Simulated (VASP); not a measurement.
These are optB88-vdW, VASP's PBE PAW potentials (set 64) (plane waves; VASP) values and carry that method's errors.

The input files of a VASP run:

### KPOINTS
```
Regular mesh
0
gamma
 6 6 4
0 0 0
```

### INCAR
```
# general
SYSTEM   = HfS2
PREC     = Accurate
ENCUT    = 480
LREAL    = .FALSE.
LASPH    = .TRUE.   # aspherical one-centre terms

# electronic loop
EDIFF    = 1E-6   # SCF stop (eV)
NELM     = 100
ALGO     = Normal   # blocked Davidson
LMAXMIX  = 6

# smearing
ISMEAR   = 0
SIGMA    = 0.05

# functional
GGA      = BO
LUSE_VDW = .TRUE.
AGGAC    = 0.0
PARAM1   = 0.1833333333
PARAM2   = 0.22

# ions
IBRION   = 2   # conjugate gradients
NSW      = 60   # most ionic steps
ISIF     = 3
EDIFFG   = -0.02   # ionic stop

# output
LWAVE    = .FALSE.
LCHARG   = .FALSE.
```

POSCAR:
```
HfS2
1
    3.6386794929     0.0000000000     0.0000000000
   -1.8193397464     3.1511886600    -0.0000000000
    0.0000000000    -0.0000000000     5.8647046145
Hf S
1 2
Direct
  0.0000000000   0.0000000000   0.0000000000
  0.3333330000   0.6666670000   0.2471998041
  0.6666670000   0.3333330000   0.7528001959
```

POTCAR, in this order: Hf_pv S (PBE.64 set). Program: vasp_std.

Output of the run:

### OSZICAR
```
       N       E                     dE             d eps       ncg     rms          rms(c)
DAV:   1     0.952981136761E+02    0.95298E+02   -0.10893E+04   736   0.123E+03
DAV:   2    -0.139150524898E+02   -0.10921E+03   -0.10741E+03   937   0.244E+02
DAV:   3    -0.193271104109E+02   -0.54121E+01   -0.54041E+01   993   0.503E+01
DAV:   4    -0.193943944307E+02   -0.67284E-01   -0.67266E-01   965   0.652E+00
DAV:   5    -0.193958865119E+02   -0.14921E-02   -0.14919E-02  1007   0.896E-01    0.478E+01
DAV:   6    -0.175106234800E+02    0.18853E+01   -0.67945E+00   846   0.127E+01    0.367E+01
DAV:   7    -0.174628720095E+02    0.47751E-01   -0.14848E+00   951   0.776E+00    0.476E+00
DAV:   8    -0.174312997437E+02    0.31572E-01   -0.16967E-01   874   0.270E+00    0.155E+00
DAV:   9    -0.174269605288E+02    0.43392E-02   -0.28369E-02   993   0.105E+00    0.585E-01
DAV:  10    -0.174270553176E+02   -0.94789E-04   -0.28435E-03   930   0.324E-01    0.276E-01
DAV:  11    -0.174271227015E+02   -0.67384E-04   -0.37762E-04  1029   0.130E-01    0.333E-01
DAV:  12    -0.174270922738E+02    0.30428E-04   -0.11369E-04   923   0.580E-02    0.541E-02
DAV:  13    -0.174270927809E+02   -0.50710E-06   -0.49334E-06   965   0.169E-02
   1 F= -.17427093E+02 E0= -.17427093E+02  d E =-.174271E+02
```

### OUTCAR
```
------------------------ aborting loop because EDIFF is reached ----------------------------------------
  FORCE on cell =-STRESS in cart. coord.  units (eV):
  Direction    XX          YY          ZZ          XY          YZ          ZX
  --------------------------------------------------------------------------------------
  Total       -0.0048034     -0.0048034     -0.0354934     -0.0000000      0.0000000     -0.0000000
  in kB       -0.1144441     -0.1144441     -0.8456572     -0.0000000      0.0000000     -0.0000000
  external PRESSURE =      -0.3581818 kB  Pullay stress =       0.0000000 kB
  volume of cell :       67.25
      direct lattice vectors                 reciprocal lattice vectors
     3.638679493  0.000000000  0.000000000     0.274824975  0.158670284  0.000000000
    -1.819339746  3.151188660  0.000000000     0.000000000  0.317340568  0.000000000
     0.000000000  0.000000000  5.864704614     0.000000000  0.000000000  0.170511571
  FREE ENERGIE OF THE ION-ELECTRON SYSTEM (eV)
  ---------------------------------------------------
  free  energy   TOTEN  =       -17.4270927809 eV

  energy  without entropy=      -17.4270927809  energy(sigma->0) =      -17.42709278

 reached required accuracy - stopping structural energy minimisation
```
(Selected blocks of OUTCAR.)

File OUTCAR:
```
 val. band max:        3.1894301764   @ k =   0.0000   0.0000   0.0000

 cond. band min:       4.1992644779   @ k =   0.5000  -0.0000   0.5000


 Fermi energy:         3.4369313488

 k-point     1 :       0.0000    0.0000    0.0000
  band No.  band energies     occupation
      1     -27.7545      2.00000
      2     -27.6566      2.00000
      3     -27.6566      2.00000
      4      -9.9027      2.00000
      5      -8.2115      2.00000
      6      -1.5802      2.00000
      7       0.4017      2.00000
      8       0.4017      2.00000
      9       3.0520      2.00000
     10       3.0520      2.00000
     11       3.1894      2.00000
     12       5.0766      0.00000
     13       5.0766      0.00000
     14       5.6712      0.00000
     15       8.4401      0.00000

 k-point     2 :       0.1667    0.0000    0.0000
  band No.  band energies     occupation
      1     -27.7457      2.00000
      2     -27.7026      2.00000
      3     -27.6670      2.00000
      4      -9.5996      2.00000
      5      -8.2608      2.00000
      6      -1.1952      2.00000
      7       0.1244      2.00000
      8       0.5508      2.00000
      9       1.4923      2.00000
     10       2.4540      2.00000
     11       3.0725      2.00000
     12       4.9696      0.00000
     13       5.7976      0.00000
     14       6.1170      0.00000
     15       8.1385      0.00000

 k-point     3 :       0.3333    0.0000    0.0000
  band No.  band energies     occupation
      1     -27.7936      2.00000
      2     -27.7276      2.00000
      3     -27.6878      2.00000
      4      -8.9288      2.00000
      5      -8.3374      2.00000
      6      -0.8800      2.00000
      7      -0.0121      2.00000
      8       0.1577      2.00000
      9       0.7257      2.00000
     10       1.8979      2.00000
     11       2.0726      2.00000
     12       4.5192      0.00000
     13       6.6354      0.00000
     14       6.9090      0.00000
     15       9.0511      0.00000
...
```

Unless said otherwise, spin-orbit coupling is left out, though it shifts the bands of the heavy elements here.

The compound is HfS2 in the 1T layered structure. It was relaxed first. The start is the result of an earlier pass.
